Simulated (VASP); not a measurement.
The input files of a VASP run:

POSCAR:
```
AlB2
1
    1.5050000000    -2.6067360000     0.0000000000
    1.5050000000     2.6067360000     0.0000000000
    0.0000000000     0.0000000000     3.2600000000
Al B
1 2
Direct
  0.0302765719   0.0494576474   0.0000000000
  0.3333330000   0.6666670000   0.5000000000
  0.6666670000   0.3333330000   0.5000000000
```

### KPOINTS
```
Automatic mesh
0
Gamma
9 9 7
0 0 0
```

**INCAR**
```
SYSTEM = AlB2
PREC = Accurate
ENCUT = 520
EDIFF = 1E-6
NELM = 100
ALGO = Normal
LREAL = .FALSE.
LASPH = .TRUE.
ISMEAR = 1
SIGMA = 0.1
GGA = PE
LWAVE = .FALSE.
LCHARG = .FALSE.
ISIF = 2
IBRION = 2
NSW = 2
EDIFFG = -0.01
```

POTCAR, in this order: Al B (PBE.64 set). Program: vasp_std.

The resulting files:

**standard output**
```
 POSCAR found type information on POSCAR AlB
 POSCAR found :  2 types and       3 ions
 Reading from existing POTCAR
 Reading from existing POTCAR
 LDA part: xc-table for (Slater+PW92), standard interpolation
 POSCAR, INCAR and KPOINTS ok, starting setup
 WAVECAR not read
 entering main loop
       N       E                     dE             d eps       ncg     rms          rms(c)
DAV:   1     0.635948472271E+01    0.63595E+01   -0.38677E+03  2752   0.867E+02
DAV:   2    -0.185044388356E+02   -0.24864E+02   -0.23189E+02  3824   0.122E+02
DAV:   3    -0.188050129960E+02   -0.30057E+00   -0.27971E+00  3464   0.161E+01
DAV:   4    -0.188061213868E+02   -0.11084E-02   -0.11076E-02  4248   0.754E-01
DAV:   5    -0.188061220862E+02   -0.69942E-06   -0.70020E-06  3576   0.124E-02    0.552E+00
DAV:   6    -0.174393180207E+02    0.13668E+01   -0.29495E+00  2976   0.102E+01    0.261E+00
DAV:   7    -0.172354263786E+02    0.20389E+00   -0.10579E+00  3688   0.606E+00    0.897E-01
DAV:   8    -0.172343657965E+02    0.10606E-02   -0.51882E-02  2928   0.184E+00    0.354E-01
DAV:   9    -0.172313866520E+02    0.29791E-02   -0.14023E-02  3200   0.702E-01    0.656E-02
DAV:  10    -0.172313979270E+02   -0.11275E-04   -0.18599E-04  3888   0.142E-01    0.422E-02
DAV:  11    -0.172313911083E+02    0.68187E-05   -0.35696E-05  3224   0.392E-02    0.209E-03
DAV:  12    -0.172313909292E+02    0.17902E-06   -0.89631E-07  2656   0.852E-03
   1 F= -.17231391E+02 E0= -.17231087E+02  d E =-.172314E+02
 curvature:   0.00 expect dE= 0.000E+00 dE for cont linesearch  0.000E+00
 trial: gam= 0.00000 g(F)=  0.181E-01 g(S)=  0.000E+00 ort = 0.000E+00 (trialstep = 0.100E+01)
 search vector abs. value=  0.181E-01
 bond charge predicted
       N       E                     dE             d eps       ncg     rms          rms(c)
DAV:   1    -0.172473022171E+02   -0.15911E-01   -0.36787E-01  2688   0.539E+00    0.126E-01
DAV:   2    -0.172469717521E+02    0.33046E-03   -0.35616E-03  4120   0.589E-01    0.713E-02
DAV:   3    -0.172467805963E+02    0.19116E-03   -0.68003E-04  3376   0.175E-01    0.119E-02
DAV:   4    -0.172467826333E+02   -0.20370E-05   -0.21066E-05  3488   0.454E-02    0.647E-03
DAV:   5    -0.172467826140E+02    0.19318E-07   -0.38898E-07  2984   0.649E-03
   2 F= -.17246783E+02 E0= -.17246503E+02  d E =-.153917E-01
 trial-energy change:   -0.015392  1 .order   -0.015405   -0.018090   -0.012720
 step:   3.3685(harm=  3.3685)  dis= 0.04164  next Energy=   -17.261859 (dE=-0.305E-01)
```

### OUTCAR
```
------------------------ aborting loop because EDIFF is reached ----------------------------------------
  FORCE on cell =-STRESS in cart. coord.  units (eV):
  Direction    XX          YY          ZZ          XY          YZ          ZX
  --------------------------------------------------------------------------------------
  Total        0.1425100      0.0512265      0.3787689      0.0461930      0.0000000      0.0000000
  in kB        8.9263678      3.2086648     23.7248658      2.8933789      0.0000000      0.0000000
  external PRESSURE =      11.9532995 kB  Pullay stress =       0.0000000 kB
  volume of cell :       25.58
      direct lattice vectors                 reciprocal lattice vectors
     1.505000000 -2.606736000  0.000000000     0.332225914 -0.191810755  0.000000000
     1.505000000  2.606736000  0.000000000     0.332225914  0.191810755  0.000000000
     0.000000000  0.000000000  3.260000000     0.000000000  0.000000000  0.306748466
 POSITION                                       TOTAL-FORCE (eV/Angst)
 -----------------------------------------------------------------------------------
      0.09782      0.04076      0.00000        -0.329156     -0.137151      0.000000
      1.51736      0.87479      1.63000         0.137704      0.042268      0.000000
      1.51482     -0.86555      1.63000         0.191451      0.094882      0.000000
 -----------------------------------------------------------------------------------
    total drift:                                0.000052      0.000018     -0.000000
  FREE ENERGIE OF THE ION-ELECTRON SYSTEM (eV)
  ---------------------------------------------------
  free  energy   TOTEN  =       -17.2467826140 eV

  energy  without entropy=      -17.2459445589  energy(sigma->0) =      -17.24650326
```
(Selected blocks of OUTCAR.)

Task: Read input and log: which fault does this run have?
A) LEPSILON was set with a meta-GGA
B) Methfessel-Paxton smearing was used on a material with a gap
C) the lattice was typed in bohr, and VASP reads ångström
D) NSW is too small for the relaxation to finish

Result: D, NSW is too small for the relaxation to finish. The run did not converge; its last values are not results. Against the sound run, the energy per atom (σ→0) increases by 0.006 eV/atom; the pressure goes up by 0.47 GPa; the largest force increases by 0.347 eV/Å.

To mend it, set NSW = 40.

The mended run (PBE GGA, plane waves, VASP's PBE PAW potentials (set 64)) converges, and its OSZICAR ends with
```
   5 F= -.17263565E+02 E0= -.17263315E+02  d E =-.130166E-02
```

The compound is AlB2 in the AlB2 type structure. In the starting cell atoms are displaced from their ideal sites. The electron count is odd and the run is not spin-polarised, which forces a metal.
